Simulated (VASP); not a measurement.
All values below come from r2SCAN meta-GGA, VASP's PBE PAW potentials (set 64) (plane waves; VASP 6.6.1).

The input files of a VASP run:

**INCAR**
```
# general
SYSTEM   =  GeSe
PREC     =  Accurate
ENCUT    =  400
LREAL    =  .FALSE.
LASPH    =  .TRUE.

# electronic loop
EDIFF    =  1E-6
NELM     =  100
ALGO     =  Normal
LMAXMIX  =  4
LMIXTAU  =  .TRUE.

# smearing
ISMEAR   =  0
SIGMA    =  0.05

# functional
METAGGA  =  R2SCAN

# ions
IBRION   =  2
NSW      =  60
ISIF     =  3
EDIFFG   =  -0.02

# output
LWAVE    =  .FALSE.
LCHARG   =  .FALSE.
```

**KPOINTS**
```
Automatic mesh
0
Gamma
2 5 5
0 0 0
```

### POSCAR
```
GeSe
1.0
 11.1995675982   0.0000000000   0.0000000000
  0.0000000000   3.8260199213   0.0000000000
  0.0000000000   0.0000000000   4.5555544922
Ge Se
4 4
Cart
  1.4403666172   0.9565049803   0.5215744493
  9.7592009810   2.8695149410   4.0339800429
  4.1594171819   2.8695149410   2.7993516954
  7.0401504163   0.9565049803   1.7562027968
  9.5255222260   0.9565049803   2.3319876717
  1.6740453722   2.8695149410   2.2235668205
  7.2738291713   2.8695149410   0.0542104256
  3.9257384269   0.9565049803   4.5013440666
```

POTCAR, in this order: Ge_d Se (PBE.64 set). Program: vasp_std.

What VASP printed:

**OSZICAR**
```
       N       E                     dE             d eps       ncg     rms          rms(c)
DAV:   1     0.762991502123E+03    0.76299E+03   -0.32994E+04  2208   0.311E+03
DAV:   2     0.400113804165E+02   -0.72298E+03   -0.69634E+03  1728   0.909E+02
DAV:   3    -0.113135880480E+03   -0.15315E+03   -0.14748E+03  2056   0.215E+02
DAV:   4    -0.124159574064E+03   -0.11024E+02   -0.10884E+02  2056   0.663E+01
DAV:   5    -0.124500569705E+03   -0.34100E+00   -0.34027E+00  2064   0.119E+01    0.739E+00
DAV:   6    -0.121508018819E+03    0.29926E+01   -0.17094E+00  2344   0.102E+01    0.514E+00
DAV:   7    -0.112958846956E+03    0.85492E+01   -0.22258E+00  1960   0.575E+00    0.145E+00
DAV:   8    -0.114268237477E+03   -0.13094E+01   -0.11989E+00  1824   0.514E+00    0.537E-01
DAV:   9    -0.113444227896E+03    0.82401E+00   -0.36881E-01  1880   0.284E+00    0.365E-01
DAV:  10    -0.114177489854E+03   -0.73326E+00   -0.21347E-01  1768   0.195E+00    0.193E-01
DAV:  11    -0.114302075792E+03   -0.12459E+00   -0.53637E-02  1928   0.115E+00    0.142E-01
DAV:  12    -0.114300507598E+03    0.15682E-02   -0.10657E-02  2112   0.644E-01    0.107E-01
DAV:  13    -0.114306085491E+03   -0.55779E-02   -0.57604E-03  1928   0.406E-01    0.299E-02
DAV:  14    -0.114307797181E+03   -0.17117E-02   -0.73159E-04  2040   0.141E-01    0.283E-02
DAV:  15    -0.114307858829E+03   -0.61648E-04   -0.11982E-04  2016   0.638E-02    0.222E-02
DAV:  16    -0.114307965416E+03   -0.10659E-03   -0.15418E-04  1944   0.824E-02    0.625E-03
DAV:  17    -0.114308020414E+03   -0.54998E-04   -0.35567E-05  1680   0.336E-02    0.660E-03
DAV:  18    -0.114308000672E+03    0.19742E-04   -0.10693E-05  1616   0.171E-02    0.479E-03
DAV:  19    -0.114308016753E+03   -0.16080E-04   -0.53905E-06  1576   0.124E-02    0.136E-03
DAV:  20    -0.114308018695E+03   -0.19424E-05   -0.14338E-06  1152   0.922E-03    0.868E-04
DAV:  21    -0.114308019148E+03   -0.45293E-06   -0.44875E-07  1000   0.466E-03
   1 F= -.11430802E+03 E0= -.11430802E+03  d E =-.114308E+03
       N       E                     dE             d eps       ncg     rms          rms(c)
DAV:   1    -0.114308695793E+03   -0.67710E-03   -0.75085E-02  2112   0.164E+00    0.163E-01
DAV:   2    -0.114308669034E+03    0.26759E-04   -0.33370E-03  2120   0.486E-01    0.886E-02
DAV:   3    -0.114308553868E+03    0.11517E-03   -0.30979E-04  2392   0.145E-01    0.314E-02
DAV:   4    -0.114308542463E+03    0.11405E-04   -0.99063E-05  1920   0.655E-02    0.937E-03
DAV:   5    -0.114308538774E+03    0.36884E-05   -0.52652E-05  1808   0.426E-02    0.421E-03
DAV:   6    -0.114308557932E+03   -0.19157E-04   -0.25388E-05  1712   0.313E-02    0.234E-03
DAV:   7    -0.114308561476E+03   -0.35441E-05   -0.19448E-06  1440   0.839E-03    0.109E-03
DAV:   8    -0.114308560781E+03    0.69487E-06   -0.29592E-07  1032   0.351E-03
   2 F= -.11430856E+03 E0= -.11430856E+03  d E =-.541633E-03
       N       E                     dE             d eps       ncg     rms          rms(c)
DAV:   1    -0.114308661205E+03   -0.99729E-04   -0.10149E-02  2096   0.603E-01    0.598E-02
DAV:   2    -0.114308661438E+03   -0.23324E-06   -0.45589E-04  2112   0.180E-01    0.326E-02
DAV:   3    -0.114308648734E+03    0.12704E-04   -0.41921E-05  2408   0.529E-02    0.116E-02
DAV:   4    -0.114308648655E+03    0.79390E-07   -0.13929E-05  1840   0.247E-02    0.343E-03
DAV:   5    -0.114308648297E+03    0.35747E-06   -0.75796E-06  1496   0.168E-02
   3 F= -.11430865E+03 E0= -.11430865E+03  d E =-.629149E-03
       N       E                     dE             d eps       ncg     rms          rms(c)
DAV:   1    -0.114310340875E+03   -0.16922E-02   -0.50834E-02  2136   0.185E+00    0.244E-01
DAV:   2    -0.114309402178E+03    0.93870E-03   -0.43142E-03  2184   0.740E-01    0.131E-01
DAV:   3    -0.114308990814E+03    0.41136E-03   -0.92440E-04  2336   0.290E-01    0.309E-02
DAV:   4    -0.114308988314E+03    0.24994E-05   -0.22587E-04  1792   0.126E-01    0.160E-02
DAV:   5    -0.114308988022E+03    0.29245E-06   -0.65304E-05  1824   0.491E-02    0.723E-03
DAV:   6    -0.114309012871E+03   -0.24849E-04   -0.32753E-05  1792   0.360E-02    0.233E-03
DAV:   7    -0.114309017913E+03   -0.50420E-05   -0.37390E-06  1536   0.109E-02    0.142E-03
DAV:   8    -0.114309018575E+03   -0.66257E-06   -0.79727E-07  1064   0.486E-03
   4 F= -.11430902E+03 E0= -.11430902E+03  d E =-.370278E-03
       N       E                     dE             d eps       ncg     rms          rms(c)
DAV:   1    -0.114317394574E+03   -0.83767E-02   -0.30851E-01  2128   0.458E+00    0.599E-01
DAV:   2    -0.114311748406E+03    0.56462E-02   -0.26391E-02  2184   0.180E+00    0.321E-01
DAV:   3    -0.114309276767E+03    0.24716E-02   -0.54193E-03  2336   0.704E-01    0.767E-02
DAV:   4    -0.114309271857E+03    0.49095E-05   -0.13842E-03  1776   0.308E-01    0.389E-02
DAV:   5    -0.114309243406E+03    0.28451E-04   -0.44562E-04  1776   0.130E-01    0.182E-02
DAV:   6    -0.114309419295E+03   -0.17589E-03   -0.21571E-04  1784   0.910E-02    0.591E-03
DAV:   7    -0.114309446713E+03   -0.27419E-04   -0.24762E-05  1808   0.283E-02    0.360E-03
DAV:   8    -0.114309449062E+03   -0.23487E-05   -0.51905E-06  1376   0.123E-02    0.139E-03
DAV:   9    -0.114309450144E+03   -0.10816E-05   -0.22666E-06  1360   0.943E-03    0.737E-04
DAV:  10    -0.114309450920E+03   -0.77628E-06   -0.30508E-07   976   0.331E-03
   5 F= -.11430945E+03 E0= -.11430945E+03  d E =-.802623E-03
```

OUTCAR:
```
------------------------ aborting loop because EDIFF is reached ----------------------------------------
  FORCE on cell =-STRESS in cart. coord.  units (eV):
  Direction    XX          YY          ZZ          XY          YZ          ZX
  --------------------------------------------------------------------------------------
  Total       -0.1502369     -0.1389809      0.0835178      0.0000000      0.0000000      0.0000000
  in kB       -1.2284781     -1.1364379      0.6829197      0.0000000      0.0000000      0.0000000
  external PRESSURE =      -0.5606654 kB  Pullay stress =       0.0000000 kB
  volume of cell :      195.94
      direct lattice vectors                 reciprocal lattice vectors
    11.196098036  0.000000000  0.000000000     0.089316831  0.000000000  0.000000000
     0.000000000  3.824598825 -0.000000000     0.000000000  0.261465332 -0.000000000
     0.000000000  0.000000000  4.575802806     0.000000000  0.000000000  0.218540886
 POSITION                                       TOTAL-FORCE (eV/Angst)
 -----------------------------------------------------------------------------------
      1.44050      0.95615      0.52907         0.005886     -0.000000     -0.005451
      9.75560      2.86845      4.04674        -0.005886      0.000000      0.005451
      4.15755      2.86845      2.81697        -0.005886     -0.000000     -0.005451
      7.03855      0.95615      1.75883         0.005886      0.000000      0.005451
      9.52404      0.95615      2.35035        -0.016195      0.000000      0.006084
      1.67206      2.86845      2.22545         0.016195     -0.000000     -0.006084
      7.27011      2.86845      0.06245         0.016195      0.000000      0.006084
      3.92599      0.95615      4.51335        -0.016195     -0.000000     -0.006084
 -----------------------------------------------------------------------------------
    total drift:                                0.000000      0.000000      0.000000
  FREE ENERGIE OF THE ION-ELECTRON SYSTEM (eV)
  ---------------------------------------------------
  free  energy   TOTEN  =      -114.3094509200 eV

  energy  without entropy=     -114.3094509200  energy(sigma->0) =     -114.30945092

 reached required accuracy - stopping structural energy minimisation
```
(Selected blocks of OUTCAR.)

**CONTCAR**
```
GeSe
   1.00000000000000
    11.1960980359028035    0.0000000000000000    0.0000000000000000
     0.0000000000000000    3.8245988248574765   -0.0000000000000000
     0.0000000000000000    0.0000000000000000    4.5758028055116267
  Ge              Se
     4     4
Direct
     0.1286606159980995    0.2500000000000000    0.1156228708000055
     0.8713393840019004    0.7500000000000000    0.8843771291999944
     0.3713393840019005    0.7500000000000000    0.6156228708000056
     0.6286606159980996    0.2500000000000000    0.3843771291999944
     0.8506572457045550    0.2500000000000000    0.5136475756981190
     0.1493427542954449    0.7500000000000000    0.4863524243018810
     0.6493427542954450    0.7500000000000000    0.0136475756981190
     0.3506572457045551    0.2500000000000000    0.9863524243018810
```

**OUTCAR**
```
 val. band max:        3.5354590547   @ k =   0.0000   0.0000   0.0000

 cond. band min:       4.6380500046   @ k =   0.0000   0.0000   0.0000


 Fermi energy:         3.7451434478

 k-point     1 :       0.0000    0.0000    0.0000
  band No.  band energies     occupation
      1     -21.6455      2.00000
      2     -21.6438      2.00000
      3     -21.6417      2.00000
      4     -21.6408      2.00000
      5     -21.6395      2.00000
      6     -21.6393      2.00000
      7     -21.6388      2.00000
      8     -21.6381      2.00000
      9     -21.6075      2.00000
     10     -21.6070      2.00000
     11     -21.6014      2.00000
     12     -21.6009      2.00000
     13     -21.5960      2.00000
     14     -21.5930      2.00000
     15     -21.5885      2.00000
     16     -21.5856      2.00000
     17     -21.5781      2.00000
     18     -21.5777      2.00000
     19     -21.5748      2.00000
     20     -21.5744      2.00000
     21     -11.4087      2.00000
     22     -11.1417      2.00000
     23      -9.9869      2.00000
     24      -9.5695      2.00000
     25      -4.7684      2.00000
     26      -4.3141      2.00000
     27      -2.3203      2.00000
     28      -2.0053      2.00000
     29      -1.7693      2.00000
     30      -0.3459      2.00000
     31      -0.2724      2.00000
     32       0.0546      2.00000
     33       0.2277      2.00000
     34       0.5401      2.00000
     35       1.5406      2.00000
     36       1.6276      2.00000
     37       2.0035      2.00000
     38       2.5268      2.00000
     39       2.7264      2.00000
     40       3.5355      2.00000
     41       4.6381      0.00000
     42       6.2304      0.00000
     43       6.3659      0.00000
     44       6.4680      0.00000
     45       6.7126      0.00000
     46       6.8336      0.00000
     47       7.3136      0.00000
     48       7.8170      0.00000

 k-point     2 :       0.5000    0.0000    0.0000
  band No.  band energies     occupation
...
```

The structure comes from a computed database's GeSe entry (Pnma); how it stands against other phases isn't given here. This run relaxes it. Symmetry was kept, so distortions that lower it aren't found. The start is the result of an earlier pass.
